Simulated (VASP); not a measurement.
# CsK (Fm-3m) in VASP: single point with PBE

Aim: the single point of CsK with PBE.

Program: VASP 6.6.1. These are calculated values, not measurements. Logs are shortened: lines on timing, memory, paths and dates and some standing lists are left out, and cuts for length are marked.

## (1) The cell of the first run

Symmetry: Fm-3m, No. 225, cubic system. The conventional cell has a = 7.062 Å, b = 7.062 Å, c = 7.062 Å, α = 90.00°, β = 90.00°, γ = 90.00°. Cs (site symmetry m-3m) has 6 K at 3.53 Å within 4.6 Å. Within 4.6 Å of K (site symmetry m-3m) lie 6 Cs at 3.53 Å.

## (2) Single point, PBE

Contents of POSCAR:

```
CsK
1.0
    0.0000000000      3.5307970000      3.5307970000
    3.5307970000      0.0000000000      3.5307970000
    3.5307970000      3.5307970000      0.0000000000
Cs K
1 1
Direct
    0.0000000000      0.0000000000      0.0000000000
    0.5000000000      0.5000000000      0.5000000000
```

Contents of INCAR.step1:

```
PREC = Accurate ; ENCUT = 400
EDIFF = 1E-6 ; ISMEAR = -1
SIGMA = 0.1 ; LREAL = False
LASPH = True ; NELM = 120
ALGO = Normal ; ISIF = 2
LWAVE = False ; LCHARG = True
GGA = PE ; NBANDS = 16
GGA_COMPAT = False ; NEDOS = 2001
LORBIT = 11
```

Contents of KPOINTS.step1:

```
regular mesh
0
Gamma
  8 8 8
```

Contents of INCAR.step2:

```
PREC = Accurate ; ENCUT = 400
EDIFF = 1E-6 ; ISMEAR = -5
SIGMA = 0.1 ; LREAL = False
LASPH = True ; NELM = 120
ALGO = Normal ; ISIF = 2
LWAVE = False ; LCHARG = False
GGA = PE ; LORBIT = 11
NEDOS = 2001 ; ICHARG = 11
GGA_COMPAT = False
```

Contents of KPOINTS.step2:

```
regular mesh
0
Gamma
  12 12 12
```

Potentials or basis: VASP PAW PBE potentials, release 64 (Cs_sv, K_sv).

Run with:

```bash
$ cat potpaw_PBE.64/Cs_sv/POTCAR potpaw_PBE.64/K_sv/POTCAR > POTCAR
$ cp INCAR.step1 INCAR
$ cp KPOINTS.step1 KPOINTS
$ mpirun -np 1 vasp_std > vasp.out
$ cp INCAR.step2 INCAR
$ cp KPOINTS.step2 KPOINTS
$ mpirun -np 1 vasp_std > vasp.out
```

OUTCAR:

```text
PREC = Accurate
   ENCUT = 400
   EDIFF = 1E-6
   ISMEAR = -5
   LREAL = False
   LASPH = True
   NELM = 120
   ISIF = 2
   GGA = PE
   LORBIT = 11
   ICHARG = 11

 ion  position               nearest neighbor table
   1  0.000  0.000  0.000-
   2  0.500  0.500  0.500-

  LATTYP: Found a face centered cubic cell.
 ALAT       =     7.0615940000

  Lattice vectors:

 A1 = (   0.0000000000,   3.5307970000,   3.5307970000)
 A2 = (   3.5307970000,   0.0000000000,   3.5307970000)
 A3 = (   3.5307970000,   3.5307970000,   0.0000000000)

Analysis of symmetry for initial positions (statically):
=====================================================================
 Subroutine PRICEL returns:
 Original cell was already a primitive cell.

 Routine SETGRP: Setting up the symmetry group for a
 face centered cubic supercell.

 Subroutine GETGRP returns: Found 48 space group operations
 (whereof 48 operations were pure point group operations)
 out of a pool of 48 trial point group operations.

The static configuration has the point symmetry O_h .

Analysis of symmetry for dynamics (positions and initial velocities):
=====================================================================
 Subroutine PRICEL returns:
 Original cell was already a primitive cell.

 Routine SETGRP: Setting up the symmetry group for a
 face centered cubic supercell.

 Subroutine GETGRP returns: Found 48 space group operations
 (whereof 48 operations were pure point group operations)
 out of a pool of 48 trial point group operations.

The dynamic configuration has the point symmetry O_h .

 Subroutine INISYM returns: Found 48 space group operations
 (whereof 48 operations are pure point group operations),
 and found     1 'primitive' translations

----------------------------------------------------------------------------------------

                                     Primitive cell

  volume of cell :      88.0336

  direct lattice vectors                    reciprocal lattice vectors
     0.000000000  3.530797000  3.530797000    -0.141611087  0.141611087  0.141611087
     3.530797000  0.000000000  3.530797000     0.141611087 -0.141611087  0.141611087
     3.530797000  3.530797000  0.000000000     0.141611087  0.141611087 -0.141611087

  length of vectors
     4.993301003  4.993301003  4.993301003     0.245277597  0.245277597  0.245277597

  position of ions in fractional coordinates (direct lattice)
     0.000000000  0.000000000  0.000000000
     0.500000000  0.500000000  0.500000000

  ion indices of the primitive-cell ions
   primitive index   ion index
                 1           1
                 2           2

----------------------------------------------------------------------------------------

 KPOINTS: regular mesh

Automatic generation of k-mesh.
 Grid dimensions read from file:
 generate k-points for:   12   12   12

 Generating k-lattice:

  Cartesian coordinates                     Fractional coordinates (reciprocal lattice)
    -0.011800924  0.011800924  0.011800924     0.083333333  0.000000000  0.000000000
     0.011800924 -0.011800924  0.011800924     0.000000000  0.083333333  0.000000000
     0.011800924  0.011800924 -0.011800924     0.000000000  0.000000000  0.083333333

  Length of vectors
     0.020439800  0.020439800  0.020439800

  Shift w.r.t. Gamma in fractional coordinates (k-lattice)
     0.000000000  0.000000000  0.000000000

 TETIRR: Found    247 inequivalent tetrahedra from    10368

 Subroutine IBZKPT returns following result:
 ===========================================

 Found     72 irreducible k-points:

 Following reciprocal coordinates:
            Coordinates               Weight
  0.000000  0.000000  0.000000      1.000000
  0.083333  0.000000  0.000000      8.000000
  0.166667  0.000000  0.000000      8.000000
  0.250000  0.000000  0.000000      8.000000
  0.333333  0.000000  0.000000      8.000000
  0.416667  0.000000  0.000000      8.000000
[... 16 lines left out ...]
  0.500000  0.166667  0.000000     24.000000
 -0.416667  0.166667  0.000000     24.000000
 [... further k-points ...]
   k-points           NKPTS =     72   k-points in BZ     NKDIM =     72   number of bands    NBANDS=     13
   number of dos      NEDOS =   2001   number of ions     NIONS =      2
   total plane-waves  NPLWV =  46656
   dimension x,y,z NGX =    36 NGY =   36 NGZ =   36
   dimension x,y,z NGXF=    72 NGYF=   72 NGZF=   72
   ions per type =               1   1
   NGX,Y,Z   is equivalent  to a cutoff of  11.99, 11.99, 11.99 a.u.
   NGXF,Y,Z  is equivalent  to a cutoff of  23.97, 23.97, 23.97 a.u.
 SYSTEM =  unknown system
   PREC   = accura    normal or accurate (medium, high low for compatibility)
   ISTART =      0    job   : 0-new  1-cont  2-samecut
   ICHARG =     11    charge: 1-file 2-atom 10-const
   ISPIN  =      1    spin polarized calculation?
   LNONCOLLINEAR =      F non collinear calculations
   LSORBIT =      F    spin-orbit coupling
   LASPH  =      T    aspherical Exc in radial PAW
   ENCUT  =  400.0 eV  29.40 Ry    5.42 a.u.   8.14  8.14  8.14*2*pi/ulx,y,z
   NELM   =    120;   NELMIN=  2; NELMDL=  0     # of ELM steps
   EDIFF  = 0.1E-05   stopping-criterion for ELM
   LREAL  =      F    real-space projection
   EDIFFG = 0.1E-04   stopping-criterion for IOM
   NSW    =      0    number of steps for IOM
   IBRION =     -1    ionic relax: 0-MD 1-quasi-New 2-CG
   NFREE  =      0    steps in history (QN), initial steepest desc. (CG)
   ISIF   =      2    stress and relaxation
   ISYM   =      2    0-nonsym 1-usesym 2-fastsym
   POTIM  = 0.5000    time-step for ionic-motion
   TEBEG  =    0.0;   TEEND  =   0.0 temperature during run
   PSTRESS=    0.0 pullay stress
   NELECT =      18.0000    total number of electrons
   NUPDOWN=      -1.0000    fix difference up-down
   EMIN   =  10.00;   EMAX   =-10.00  energy-range for DOS
   EFERMI =   0.00;   METHOD = LEGACY
   ISMEAR =    -5;   SIGMA  =   0.10  broadening in eV -4-tet -1-fermi 0-gaus
   EFERMI_NEDOS =   21; number of points for ismear=-14 and -15
   IALGO  =     38    algorithm
   IMIX   =      4    mixing-type and parameters
     AMIX     =   0.40;   BMIX     =  1.00
     AMIX_MAG =   1.60;   BMIX_MAG =  1.00
  volume/ion in A,a.u.               =      44.02       297.04
  Fermi-wavevector in a.u.,A,eV,Ry     =   0.964457  1.822560 12.655833  0.930178
  Thomas-Fermi vector in A             =   2.094090
   LORBIT       =     11    0 simple, 1 ext, 2 COOP (PROOUT), +10 PAW based schemes
   GGA     = PE    functional components
   LHFCALC =     F    Hartree Fock is set to
   AEXX    =    0.0000 exact exchange contribution
   IVDW    =     0    specifies the selected vdW correction
   LEPSILON=     F    determine dielectric tensor
   LRPA    =     F    only Hartree local field effects (RPA)
 non-spin polarized calculation
 Fermi weights with tetrahedron method with Bloechl corrections
  energy-cutoff  :      400.00
  volume of cell :       88.03
 maximum number of plane-waves:      1639
 NGX is ok and might be reduce to    36

 number of electron      18.0000000 magnetization

 Free energy of the ion-electron system (eV)
  ---------------------------------------------------
  ext. energy  EPLUGINS =         0.00000000
  ---------------------------------------------------
  free energy    TOTEN  =        -0.36993063 eV

  energy without entropy =       -0.36993063  energy(sigma->0) =       -0.36993063

 E-fermi :   2.7481     XC(G=0):  -7.8272

 val. band max:        2.7834435968   @ k =  -0.4167   0.3333   0.1667
 cond. band min:       2.6941998811   @ k =   0.5000   0.3333   0.0833
 fundamental gap:     -0.0892437156
 Fermi energy:         2.7480593210

 k-point     1 :       0.0000    0.0000    0.0000
  band No.  band energies     occupation
      1     -29.7856      2.00000
      2     -20.9053      2.00000
      3     -13.3190      2.00000
      4     -13.3190      2.00000
      5     -13.3190      2.00000
      6      -7.6359      2.00000
      7      -7.6359      2.00000
      8      -7.6359      2.00000
      9       0.3668      2.00000
     10       3.7464      0.00000
     11       3.7464      0.00000
     12       3.7464      0.00000
     13       4.4791      0.00000

 k-point     2 :       0.0833    0.0000    0.0000
  band No.  band energies     occupation
      1     -29.7854      2.00000
      2     -20.9046      2.00000
      3     -13.3190      2.00000
      4     -13.3188      2.00000
      5     -13.3188      2.00000
      6      -7.6662      2.00000
      7      -7.6439      2.00000
      8      -7.6439      2.00000
      9       0.4797      2.00000
     10       3.6624      0.00000
     11       3.8169      0.00000
     12       3.8170      0.00000
     13       4.5350      0.00000

 k-point     3 :       0.1667    0.0000    0.0000
  band No.  band energies     occupation
      1     -29.7848      2.00000
      2     -20.9027      2.00000
      3     -13.3191      2.00000
      4     -13.3183      2.00000
      5     -13.3183      2.00000
      6      -7.7467      2.00000
      7      -7.6656      2.00000
      8      -7.6656      2.00000
      9       0.7982      2.00000
     10       3.4899      0.00000
     11       4.0163      0.00000
     12       4.0163      0.00000
     13       4.7065      0.00000

 k-point     4 :       0.2500    0.0000    0.0000
  band No.  band energies     occupation
      1     -29.7840      2.00000
      2     -20.9001      2.00000
      3     -13.3192      2.00000
      4     -13.3175      2.00000
      5     -13.3175      2.00000
      6      -7.8520      2.00000
      7      -7.6951      2.00000
      8      -7.6951      2.00000
      9       1.2610      2.00000
     10       3.3535      0.00000
     11       4.3038      0.00000
     12       4.3038      0.00000
     13       5.0072      0.00000

 k-point     5 :       0.3333    0.0000    0.0000
  band No.  band energies     occupation
      1     -29.7833      2.00000
      2     -20.8975      2.00000
      3     -13.3194      2.00000
      4     -13.3167      2.00000
      5     -13.3167      2.00000
      6      -7.9526      2.00000
      7      -7.7242      2.00000
      8      -7.7242      2.00000
      9       1.7551      2.00000
     10       3.3305      0.00000
     11       4.6079      0.00000
     12       4.6080      0.00000
     13       5.4543      0.00000
[... 257 lines left out ...]
 k-point    22 :       0.4167    0.1667    0.0000
  band No.  band energies     occupation
      1     -29.7827      2.00000
      2     -20.8927      2.00000
      3     -13.3294      2.00000
      4     -13.3272      2.00000
      5     -13.3272      2.00000
      6      -7.9526      2.00000
      7      -7.7533      2.00000
      8      -7.7280      2.00000
      9       2.1543      2.00000
     10       3.0189     -0.03144
     11       4.5175      0.00000
     12       4.9854      0.00000
     13       5.5846      0.00000

 k-point    23 :       0.5000    0.1667    0.0000
  band No.  band energies     occupation
      1     -29.7823      2.00000
      2     -20.8912      2.00000
      3     -13.3357      2.00000
      4     -13.3258      2.00000
      5     -13.3240      2.00000
      6      -7.9859      2.00000
      7      -7.7736      2.00000
      8      -7.7472      2.00000
      9       2.4303      2.00000
     10       3.2716      0.00000
     11       4.3937      0.00000
     12       5.1489      0.00000
     13       5.7753      0.00000

 k-point    24 :      -0.4167    0.1667    0.0000
  band No.  band energies     occupation
      1     -29.7822      2.00000
      2     -20.8912      2.00000
      3     -13.3410      2.00000
      4     -13.3223      2.00000
      5     -13.3199      2.00000
      6      -7.9949      2.00000
      7      -7.7735      2.00000
      8      -7.7555      2.00000
      9       2.4763      2.00000
     10       3.4038      0.00000
     11       4.3380      0.00000
     12       5.1874      0.00000
     13       5.8135      0.00000

 [... further k-points ...]

------------------------ aborting loop because EDIFF is reached ----------------------------------------

  FORCE on cell =-STRESS in cart. coord.  units (eV):
  Direction    XX          YY          ZZ          XY          YZ          ZX
  --------------------------------------------------------------------------------------
  -------------------------------------------------------------------------------------
  Total        3.1125108      3.1125108      3.1125108     -0.0000000      0.0000000     -0.0000000
  in kB       56.6465157     56.6465157     56.6465157     -0.0000000      0.0000000     -0.0000000
  external PRESSURE =      56.6465157 kB  Pullay stress =       0.0000000 kB

 VOLUME and BASIS-vectors are now :
 -----------------------------------------------------------------------------
  energy-cutoff  :      400.00
  volume of cell :       88.03
      direct lattice vectors                 reciprocal lattice vectors
     0.000000000  3.530797000  3.530797000    -0.141611087  0.141611087  0.141611087
     3.530797000  0.000000000  3.530797000     0.141611087 -0.141611087  0.141611087
     3.530797000  3.530797000  0.000000000     0.141611087  0.141611087 -0.141611087

 POSITION                                       TOTAL-FORCE (eV/Angst)
 -----------------------------------------------------------------------------------
      0.00000      0.00000      0.00000        -0.000000     -0.000000     -0.000000
      3.53080      3.53080      3.53080         0.000000      0.000000      0.000000
 -----------------------------------------------------------------------------------
    total drift:                                0.000000      0.000000      0.000000

  FREE ENERGIE OF THE ION-ELECTRON SYSTEM (eV)
  ---------------------------------------------------
  free  energy   TOTEN  =        -0.3699306314 eV

  energy  without entropy=       -0.3699306314  energy(sigma->0) =       -0.36993063

 total charge

# of ion       s       p       d       tot
------------------------------------------
    1        1.879   4.617   0.097   6.593
    2        1.983   5.563   0.047   7.593
--------------------------------------------------
tot          3.862  10.180   0.144  14.186
```

Run time: 74 s. Hardware: 1 thread of Intel Xeon (Emerald Rapids), shared host; peak memory 0.22 GiB.

What came out:

```yaml
Valence_electrons_inside_the_program's_atomic_spheres: Cs 6.59; K 7.59
```

Levels at points of the mesh, in eV from the Fermi level:
```
           k point  band 7  band 8  band 9  band 10  band 11  band 12
(0.00, 0.00, 0.00)  -10.38  -10.38   -2.38     1.00     1.00     1.00
(0.50, 0.00, 0.00)  -10.50  -10.50   -0.51     0.77     2.19     2.19
(0.50, 0.50, 0.00)  -10.48  -10.48   -0.61     0.05     1.58     2.67
```

Caveat: spin-orbit coupling is left out, which moves the levels of the heavy elements.
